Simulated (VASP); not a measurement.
All values below come from PBE GGA, VASP's PBE PAW potentials (set 64) (plane waves; VASP 6.6.1).

VASP input:

File KPOINTS:
```
Automatic mesh
0
Gamma
12 12 7
0 0 0
```

### INCAR
```
# general
SYSTEM   =  Hf
PREC     =  Accurate
ENCUT    =  400
LREAL    =  .FALSE.
LASPH    =  .TRUE.

# electronic loop
EDIFF    =  1E-6
NELM     =  100
ALGO     =  Normal
LMAXMIX  =  6

# smearing
ISMEAR   =  1
SIGMA    =  0.1

# functional
GGA      =  PE

# ions
ISIF     =  2

# output
LWAVE    =  .FALSE.
LCHARG   =  .FALSE.
```

### POSCAR
```
Hf
3.1823460
  0.5008352329  -0.8655425903   0.0000000000
  0.5008352329   0.8655425903   0.0000000000
  0.0000000000   0.0000000000   1.5875391928
Hf
2
Direct
  0.3333330000   0.6666670000   0.2500000000
  0.6800790000   0.3467450000   0.7500000000
```

POTCAR, in this order: Hf_pv (PBE.64 set). Program: vasp_std.

Output of the run:

### OUTCAR
```
 ion  position               nearest neighbor table
   1  0.333  0.667  0.250-   2 3.10   2 3.10   2 3.12   2 3.12   2 3.15   2 3.15
   2  0.680  0.347  0.750-   1 3.10   1 3.10   1 3.12   1 3.12   1 3.15   1 3.15
  LATTYP: Found a base centered orthorhombic cell.
 ALAT       =     3.1876620000
 B/A-ratio  =     1.7281982845
 C/A-ratio  =     1.5848916855
 Subroutine PRICEL returns:
 Original cell was already a primitive cell.
 Subroutine GETGRP returns: Found  4 space group operations
The static configuration has the point symmetry C_1 .
 The point group associated with its full space group is C_2h.
The dynamic configuration has the point symmetry C_1 .
 Subroutine INISYM returns: Found  4 space group operations
 Subroutine IBZKPT returns following result:
 Found    296 irreducible k-points:

 Following reciprocal coordinates:
            Coordinates               Weight
  0.000000  0.000000  0.000000      1.000000
  0.083333 -0.000000  0.000000      2.000000
 -0.000000  0.083333  0.000000      2.000000
  0.166667 -0.000000  0.000000      2.000000
 -0.000000  0.166667  0.000000      2.000000
  0.250000 -0.000000  0.000000      2.000000
...
```

**OSZICAR**
```
       N       E                     dE             d eps       ncg     rms          rms(c)
DAV:   1     0.408099989351E+02    0.40810E+02   -0.10323E+04  8392   0.112E+03
DAV:   2    -0.187764224540E+02   -0.59586E+02   -0.58499E+02 10412   0.239E+02
DAV:   3    -0.205336443829E+02   -0.17572E+01   -0.17309E+01 11170   0.285E+01
DAV:   4    -0.205503657874E+02   -0.16721E-01   -0.16715E-01  9774   0.343E+00
DAV:   5    -0.205506088172E+02   -0.24303E-03   -0.24302E-03 11488   0.341E-01    0.658E+01
DAV:   6    -0.200343036531E+02    0.51631E+00   -0.49400E-01  8816   0.544E+00    0.389E+01
DAV:   7    -0.198532358440E+02    0.18107E+00   -0.82956E-01  8972   0.675E+00    0.198E+00
DAV:   8    -0.198436527243E+02    0.95831E-02   -0.54867E-02  9260   0.180E+00    0.251E-01
DAV:   9    -0.198437535405E+02   -0.10082E-03   -0.11461E-03 11636   0.271E-01    0.209E-01
DAV:  10    -0.198437439084E+02    0.96321E-05   -0.71263E-05  9534   0.682E-02    0.343E-01
DAV:  11    -0.198437439213E+02   -0.12913E-07   -0.11918E-05 10598   0.277E-02    0.172E-02
DAV:  12    -0.198437443847E+02   -0.46334E-06   -0.74889E-07  6628   0.727E-03
   1 F= -.19843744E+02 E0= -.19843702E+02  d E =-.127850E-03
```

**OUTCAR**
```
------------------------ aborting loop because EDIFF is reached ----------------------------------------
  FORCE on cell =-STRESS in cart. coord.  units (eV):
  Direction    XX          YY          ZZ          XY          YZ          ZX
  --------------------------------------------------------------------------------------
  Total        0.3641657      0.4417254      0.2629341     -0.1271256      0.0000000      0.0000000
  in kB       13.1531472     15.9544919      9.4968057     -4.5915969      0.0000000      0.0000000
  external PRESSURE =      12.8681483 kB  Pullay stress =       0.0000000 kB
  volume of cell :       44.36
      direct lattice vectors                 reciprocal lattice vectors
     1.593831000 -2.754456000  0.000000000     0.313709546 -0.181524047  0.000000000
     1.593831000  2.754456000  0.000000000     0.313709546  0.181524047  0.000000000
     0.000000000  0.000000000  5.052099000     0.000000000  0.000000000  0.197937531
 POSITION                                       TOTAL-FORCE (eV/Angst)
 -----------------------------------------------------------------------------------
      1.59383      0.91815      1.26302         0.082982      0.005182      0.000000
      1.63658     -0.91815      3.78907        -0.082982     -0.005182     -0.000000
 -----------------------------------------------------------------------------------
    total drift:                                0.000005     -0.000000     -0.000000
  FREE ENERGIE OF THE ION-ELECTRON SYSTEM (eV)
  ---------------------------------------------------
  free  energy   TOTEN  =       -19.8437443847 eV

  energy  without entropy=      -19.8436165345  energy(sigma->0) =      -19.84370177
```
(Selected blocks of OUTCAR.)

File OUTCAR:
```
 val. band max:        4.9854190216   @ k =   0.0000   0.0000   0.2857

 cond. band min:       4.9883262073   @ k =   0.0833  -0.1667  -0.4286


 Fermi energy:         4.9866610944

 k-point     1 :       0.0000    0.0000    0.0000
  band No.  band energies     occupation
      1     -26.0860      2.00000
      2     -25.3291      2.00000
      3     -25.3155      2.00000
      4     -25.1989      2.00000
      5     -25.1977      2.00000
      6     -25.1876      2.00000
      7      -2.4318      2.00000
      8       1.2362      2.00000
      9       5.6280     -0.00000
     10       6.1338     -0.00000
     11       6.2023     -0.00000
     12       6.3966     -0.00000
     13       6.9531     -0.00000
     14       7.0439      0.00000

 k-point     2 :       0.0833   -0.0000    0.0000
  band No.  band energies     occupation
      1     -26.0671      2.00000
      2     -25.3682      2.00000
      3     -25.3294      2.00000
      4     -25.2318      2.00000
      5     -25.2066      2.00000
      6     -25.2018      2.00000
      7      -2.2193      2.00000
      8       1.4477      2.00000
      9       5.3589     -0.00000
     10       5.6314     -0.00000
     11       6.4019     -0.00000
     12       6.6601     -0.00000
     13       6.9181     -0.00000
     14       7.1581      0.00000

 k-point     3 :      -0.0000    0.0833    0.0000
  band No.  band energies     occupation
      1     -26.0681      2.00000
      2     -25.3581      2.00000
      3     -25.3395      2.00000
      4     -25.2401      2.00000
      5     -25.2055      2.00000
      6     -25.1935      2.00000
      7      -2.2200      2.00000
      8       1.4438      2.00000
      9       5.3378     -0.00001
     10       5.6667     -0.00000
     11       6.3544     -0.00000
     12       6.7122     -0.00000
     13       6.8068     -0.00000
     14       7.2328      0.00000

 k-point     4 :       0.1667   -0.0000    0.0000
  band No.  band energies     occupation
...
```

Unless said otherwise, spin-orbit coupling is left out, though it shifts the bands of the heavy elements here.

The compound is Hf in the hcp structure. The cell was not relaxed at this level, atoms are displaced from their ideal sites.
